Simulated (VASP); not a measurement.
# Ga2O with SCAN: from relaxation to properties

Aim: relax Ga2O, then compute properties on the relaxed cell. The steps: relaxing cell and atoms (SCAN), single point with fields (SCAN), bands along the symmetry lines (SCAN), density of states (SCAN), bands along the symmetry lines (TB-mBJ) and optical spectrum (SCAN). The cell is invented: other elements were put on sites of a known structure type. It may not be a known or stable phase.

Main program and level: VASP 6.6.1; SCAN; plane waves and PAW (Ga_d, O), in the first sound run; inputs show where later runs differ.

**1. The starting structure**

Before any relaxation, the start is as follows. Symmetry: P6/mmm, No. 191, hexagonal system. The conventional cell has a = 3.753 Å, b = 3.753 Å, c = 3.737 Å, α = 90.00°, β = 90.00°, γ = 120.00°. Nearest to Ga lie 3 Ga at 2.17 Å. Nearest to O lie 12 Ga at 2.86 Å. Farther neighbours and most contacts between anions are not listed.

**2. Relaxing cell and atoms (SCAN)**

Properties are meant for the cell that this level of theory prefers, so cell and atoms are relaxed first (ISIF = 3) until forces and stress are small; EDIFFG sets the threshold. SCAN adds the kinetic-energy density; it is numerically more delicate than r2SCAN.

Contents of INCAR:

```
SYSTEM = Ga2O
PREC = Accurate
ENCUT = 520
EDIFF = 1E-06
NELM = 100
ISMEAR = -1
SIGMA = 0.05
LREAL = .FALSE.
ALGO = Normal
METAGGA = SCAN
LASPH = .TRUE.
LORBIT = 11
LWAVE = .FALSE.
LCHARG = .FALSE.
IBRION = 2
NSW = 60
ISIF = 3
EDIFFG = -0.01
```

Contents of POSCAR:

```
Ga2O
1.0
    3.7526843800      0.0000000000      0.0000000000
   -1.8763421900      3.2499200000      0.0000000000
    0.0000000000      0.0000000000      3.7370520900
Ga O
2 1
Direct
    0.6666666700      0.3333333300      0.5000000000
    0.3333333300      0.6666666700      0.5000000000
    0.0000000000      0.0000000000      0.0000000000
```

Contents of KPOINTS:

```
Automatic mesh
0
Gamma
6 6 5
0 0 0
```

Potentials, in the order of the species: Ga_d and O (PBE family, release 64).

Launch:

```sh
$ mpirun -np 1 vasp_std
```

The log of the run:

```text
[banner, memory and clock lines left out]
running    1 mpi-ranks, on    1 nodes
 distrk:  each k-point on    1 cores,    1 groups
 distr:  one band on    1 cores,    1 groups

 POSCAR found type information on POSCAR GaO
 POSCAR found :  2 types and       3 ions
|                                                                             |
|               ----> ADVICE to this user running VASP <----                  |
|                                                                             |
|     You enforced a specific xc type in the INCAR file but a different       |
|     [... a line on the potential file left out ...]
|     I HOPE YOU KNOW WHAT YOU ARE DOING!                                     |
|                                                                             |

 LDA part: xc-table for (None), standard interpolation
 POSCAR, INCAR and KPOINTS ok, starting setup
 FFT: planning ... GRIDC
 FFT: planning ... GRID_SOFT
 FFT: planning ... GRID
 WAVECAR not read
 entering main loop
       N       E                     dE             d eps       ncg     rms          rms(c)
DAV:   1     0.176289064440E+03    0.17629E+03   -0.16546E+04   864   0.298E+03
DAV:   2    -0.180471898425E+02   -0.19434E+03   -0.18498E+03   904   0.480E+02
DAV:   3    -0.422061378704E+02   -0.24159E+02   -0.21921E+02   984   0.133E+02
DAV:   4    -0.432130080360E+02   -0.10069E+01   -0.99862E+00   964   0.260E+01
DAV:   5    -0.432308694759E+02   -0.17861E-01   -0.17846E-01   964   0.339E+00    0.748E+00
DAV:   6    -0.376681934747E+02    0.55627E+01   -0.82442E+00  1140   0.333E+01    0.808E+00
DAV:   7    -0.371832295475E+02    0.48496E+00   -0.17088E+00  1092   0.216E+01    0.159E+00
DAV:   8    -0.369443725890E+02    0.23886E+00   -0.50274E-01   920   0.789E+00    0.344E-01
DAV:   9    -0.369595250182E+02   -0.15152E-01   -0.48036E-02  1044   0.180E+00    0.328E-01
DAV:  10    -0.369597521323E+02   -0.22711E-03   -0.77779E-03   876   0.849E-01    0.153E-01
DAV:  11    -0.369592916554E+02    0.46048E-03   -0.13399E-03   976   0.379E-01    0.578E-02
DAV:  12    -0.369592383950E+02    0.53260E-04   -0.29910E-04   976   0.162E-01    0.387E-02
DAV:  13    -0.369592343277E+02    0.40673E-05   -0.60858E-05  1040   0.821E-02    0.397E-03
DAV:  14    -0.369592319211E+02    0.24066E-05   -0.77205E-06   936   0.239E-02    0.270E-03
DAV:  15    -0.369592334023E+02   -0.14812E-05   -0.44899E-07   496   0.902E-03    0.388E-04
DAV:  16    -0.369592350849E+02   -0.16826E-05   -0.80627E-08   460   0.388E-03    0.765E-04
DAV:  17    -0.369592357469E+02   -0.66207E-06   -0.25017E-08   440   0.173E-03
   1 F= -.36959236E+02 E0= -.36953215E+02  d E =-.369592E+02
 curvature:   0.00 expect dE= 0.000E+00 dE for cont linesearch  0.000E+00
 trial: gam= 0.00000 g(F)=  0.764E-41 g(S)=  0.251E+01 ort = 0.000E+00 (trialstep = 0.100E+01)
 search vector abs. value=  0.251E+01
 bond charge predicted
       N       E                     dE             d eps       ncg     rms          rms(c)
DAV:   1    -0.539414249132E+02   -0.16982E+02   -0.34998E+02   932   0.327E+02    0.259E+01
DAV:   2    -0.431919748349E+02    0.10749E+02   -0.43642E+01   952   0.821E+01    0.141E+01
DAV:   3    -0.405119061372E+02    0.26801E+01   -0.53942E+00  1192   0.269E+01    0.101E+01
DAV:   4    -0.379068678000E+02    0.26050E+01   -0.27923E+00   992   0.193E+01    0.134E+00
DAV:   5    -0.378239292418E+02    0.82939E-01   -0.86823E-01   848   0.104E+01    0.835E-01
DAV:   6    -0.378126048877E+02    0.11324E-01   -0.52977E-02   976   0.256E+00    0.239E-01
DAV:   7    -0.378117740903E+02    0.83080E-03   -0.11418E-02   948   0.123E+00    0.849E-02
DAV:   8    -0.378119601901E+02   -0.18610E-03   -0.11277E-03   964   0.377E-01    0.293E-02
DAV:   9    -0.378119827321E+02   -0.22542E-04   -0.19526E-04  1084   0.152E-01    0.244E-02
DAV:  10    -0.378119815919E+02    0.11402E-05   -0.26889E-05   968   0.615E-02    0.623E-03
DAV:  11    -0.378119765568E+02    0.50352E-05   -0.54357E-06   772   0.245E-02    0.245E-03
DAV:  12    -0.378119752712E+02    0.12855E-05   -0.54933E-07   488   0.736E-03    0.274E-04
DAV:  13    -0.378119758722E+02   -0.60098E-06   -0.11044E-07   456   0.367E-03
   2 F= -.37811976E+02 E0= -.37810918E+02  d E =-.852740E+00
[... from here on, the cycles between the ionic steps are left out ...]
   3 F= -.37850011E+02 E0= -.37848940E+02  d E =-.890775E+00
   4 F= -.38014556E+02 E0= -.38013523E+02  d E =-.164546E+00
   5 F= -.38086183E+02 E0= -.38085155E+02  d E =-.236173E+00
   6 F= -.38050912E+02 E0= -.38049888E+02  d E =-.200901E+00
   7 F= -.38108265E+02 E0= -.38107106E+02  d E =-.258254E+00
   8 F= -.38108726E+02 E0= -.38107544E+02  d E =-.258715E+00
   9 F= -.38108955E+02 E0= -.38107769E+02  d E =-.228634E-03
 trial-energy change:   -0.000229  1 .order   -0.000422   -0.001879    0.001035
 step:   0.6641(harm=  0.7841)  dis= 0.00000  next Energy=   -38.109207 (dE=-0.481E-03)
 bond charge predicted
       N       E                     dE             d eps       ncg     rms          rms(c)
DAV:   1    -0.381126316240E+02   -0.36765E-02   -0.66969E-02   968   0.335E+00    0.391E-01
DAV:   2    -0.381106263295E+02    0.20053E-02   -0.94245E-03   912   0.136E+00    0.202E-01
DAV:   3    -0.381095587485E+02    0.10676E-02   -0.12054E-03  1136   0.469E-01    0.121E-01
DAV:   4    -0.381092630399E+02    0.29571E-03   -0.44569E-04   936   0.275E-01    0.193E-02
DAV:   5    -0.381092478523E+02    0.15188E-04   -0.12260E-04   884   0.109E-01    0.871E-03
DAV:   6    -0.381092199992E+02    0.27853E-04   -0.11594E-05  1024   0.364E-02    0.481E-03
DAV:   7    -0.381092099302E+02    0.10069E-04   -0.92667E-07   556   0.125E-02    0.991E-04
DAV:   8    -0.381092049504E+02    0.49797E-05   -0.42753E-07   420   0.743E-03    0.275E-04
DAV:   9    -0.381092047537E+02    0.19677E-06   -0.85278E-08   420   0.341E-03
  10 F= -.38109205E+02 E0= -.38108021E+02  d E =-.478747E-03
 curvature:  -0.42 expect dE=-0.118E-04 dE for cont linesearch -0.118E-04
 trial: gam=-0.10620 g(F)=  0.192E-40 g(S)=  0.282E-04 ort = 0.224E-03 (trialstep = 0.111E+01)
 search vector abs. value=  0.696E-06
 reached required accuracy - stopping structural energy minimisation
```

Wall time 8.5 min (1 MPI rank of AMD EPYC 9R14 (Zen 4), shared host); peak memory 0.14 GiB.

Lines that name or quote the potential files are left out of all logs, and their timing lines are given in words.

OUTCAR, selected parts (step 2):

```text
ion  position               nearest neighbor table
   1  0.667  0.333  0.500-   2 2.17   2 2.17   2 2.17
   2  0.333  0.667  0.500-   1 2.17   1 2.17   1 2.17
   3  0.000  0.000  0.000-

  LATTYP: Found a hexagonal cell.
 ALAT       =     3.7526843800
 C/A-ratio  =     0.9958343712

 Subroutine GETGRP returns: Found 24 space group operations
 (whereof 24 operations were pure point group operations)

The static configuration has the point symmetry D_6h.

 Found     21 irreducible k-points:

   k-points           NKPTS =     21   k-points in BZ     NKDIM =     21   number of bands    NBANDS=     20

   dimension x,y,z NGX =    28 NGY =   28 NGZ =   28
   dimension x,y,z NGXF=    56 NGYF=   56 NGZF=   56

   ENCUT  =  520.0 eV  38.22 Ry    6.18 a.u.   6.98  6.98  6.95*2*pi/ulx,y,z

   NELECT =      32.0000    total number of electrons

 k-points in reciprocal lattice and weights: Automatic mesh
   0.00000000  0.00000000  0.00000000       0.006
   0.16666667 -0.00000000  0.00000000       0.033
   0.33333333  0.00000000  0.00000000       0.033
   0.50000000 -0.00000000  0.00000000       0.017
   0.16666667  0.16666667  0.00000000       0.033
   0.33333333  0.16666667  0.00000000       0.067
   0.33333333  0.33333333  0.00000000       0.011
   0.00000000  0.00000000  0.20000000       0.011
   0.16666667 -0.00000000  0.20000000       0.067
[...]
0.33333333  0.16666667  0.40000000       0.133
   0.33333333  0.33333333  0.40000000       0.022

 average (electrostatic) potential at core
       1 -71.0387       2 -71.0387       3 -73.9142

 E-fermi :   4.4523

 k-point     1 :       0.0000    0.0000    0.0000
  band No.  band energies     occupation
    ...
     11     -10.9550      2.00000
     12      -4.9407      2.00000
     13       1.8427      2.00000
     14       1.8427      2.00000
     15       3.1623      2.00000
     16       4.6294      0.05627
     17       4.6303      0.05526
     18       5.2424      0.00000
     19      10.7635      0.00000
     20      12.6453      0.00000

 k-point     2 :       0.1667   -0.0000    0.0000
  band No.  band energies     occupation
    ...
     12      -4.8859      2.00000
     13       1.1408      2.00000
     14       1.3750      2.00000
     15       3.1696      2.00000
     16       3.2320      2.00000
     17       5.1703      0.00000
     18       7.9363      0.00000
     19      10.8599      0.00000
     20      11.9841      0.00000

 k-point     3 :       0.3333    0.0000    0.0000
  band No.  band energies     occupation
    ...
     12      -4.7082      2.00000
     13      -0.6470      2.00000
     14       0.7158      2.00000
     15       3.3715      2.00000
     16       3.6485      2.00000
     17       5.9373      0.00000
     18       8.7994      0.00000
     19      11.2027      0.00000
     20      13.2256      0.00000

  Total        0.0268581      0.0268581     -0.0176846      0.0000000      0.0000000      0.0000000
  in kB        0.9494781      0.9494781     -0.6251786      0.0000000      0.0000000      0.0000000
  external PRESSURE =       0.4245925 kB  Pullay stress =       0.0000000 kB

  energy-cutoff  :      520.00
  volume of cell :       45.32
      direct lattice vectors                 reciprocal lattice vectors
     4.133977633  0.000000000  0.000000000     0.241897777  0.139659747  0.000000000
    -2.066988816  3.580129641 -0.000000000    -0.000000000  0.279319494 -0.000000000
    -0.000000000  0.000000000  3.062203925    -0.000000000 -0.000000000  0.326562184

 POSITION                                       TOTAL-FORCE (eV/Angst)
 -----------------------------------------------------------------------------------
      2.06699      1.19338      1.53110        -0.000000      0.000000     -0.000000
     -0.00000      2.38675      1.53110         0.000000     -0.000000      0.000000
      0.00000      0.00000      0.00000        -0.000000     -0.000000      0.000000
 -----------------------------------------------------------------------------------
    total drift:                                0.000000      0.000000      0.000000

  FREE ENERGIE OF THE ION-ELECTRON SYSTEM (eV)
  ---------------------------------------------------
  free  energy   TOTEN  =       -38.1092047537 eV

  energy  without entropy=      -38.1068377649  energy(sigma->0) =      -38.10802126

 reached required accuracy - stopping structural energy minimisation

 total charge
# of ion       s       p       d       tot
------------------------------------------
    1        1.095   0.516   9.973  11.583
    2        1.095   0.516   9.973  11.583
    3        1.611   3.202   0.000   4.813
--------------------------------------------------
tot          3.800   4.234  19.945  27.979

[... 3 further parts left out ...]
```

CONTCAR:

```
Ga2O
   1.00000000000000
     4.1339776326582731    0.0000000000000000    0.0000000000000000
    -2.0669888163291366    3.5801296414983810   -0.0000000000000000
    -0.0000000000000000    0.0000000000000000    3.0622039245807016
  Ga              O
     2     1
Direct
     0.6666666699999979    0.3333333300000021    0.5000000000000000
     0.3333333300000021    0.6666666699999979    0.5000000000000000
     0.0000000000000000    0.0000000000000000    0.0000000000000000
```

The k-mesh is coarse for a metal. The PAW data sets were made with PBE, which is usual practice but a small mismatch for other functionals. The run keeps the 24 symmetry operations of its start, so it cannot find a distortion of lower symmetry.

Step by step:

```tsv
step	energy less that of the first step (eV)	largest force (eV/Å)	pressure (GPa)	volume (Å³)
1	0.0000	0.0000	14.70	45.58
2	-0.8527	0.0000	-7.95	54.72
3	-0.8908	0.0000	-5.11	52.77
4	-1.0553	0.0000	-3.17	49.52
5	-1.1269	0.0000	-1.48	47.06
6	-1.0917	0.0000	4.76	42.18
7	-1.1490	0.0000	0.19	45.43
8	-1.1495	0.0000	0.50	45.18
9	-1.1497	0.0000	-0.32	45.44
10	-1.1500	0.0000	0.04	45.32
```

```tsv
cell as run	before	after	change
a (Å)	3.753	4.134	+10.2 %
b (Å)	3.753	4.134	+10.2 %
c (Å)	3.737	3.062	-18.1 %
volume (Å³/atom)	15.19	15.11	-0.6 %
```

Final coordinates:

```xyz
3
Lattice="4.1340 0.0000 0.0000 -2.0670 3.5801 0.0000 0.0000 0.0000 3.0622" Properties=species:S:1:pos:R:3 pbc="T T T"
Ga    2.0670    1.1934    1.5311
Ga    0.0000    2.3868    1.5311
O     0.0000    0.0000    0.0000
```

Numbers from this step:

```
electrons                       : 32
bands                           : 20
irreducible k points            : 21
symmetry operations             : 24
free energy (TOTEN)             : -38.11 eV
energy at zero smearing         : -38.11 eV
Fermi energy                    : 4.452 eV
pressure                        : 0.04246 GPa
metallic                        : yes
SCF cycles over all ionic steps : 120
```

It ends with forces that vanish by symmetry and a pressure of 0.04 GPa.

(Part 1 of 4 ends here.)

[Lines on the potential files, build, host, timing and source positions are cut from VASP's logs without a mark.]

[Logs are printed without paths, hosts, clocks, repeated set-up lines and the standing remarks that a program may print on its own settings, such as how far it seeks lower states.]

[Hosts, paths, dates, database ids (printed as entryN), source tags and the programs' standing remarks are cut or masked in the printed files.]

[A measured line is paired with the nearest computed mode of its activity, which favours agreement.]

[In band tables of VASP the shares of atoms and orbitals are scaled to a sum of 1 inside the atoms' spheres.]
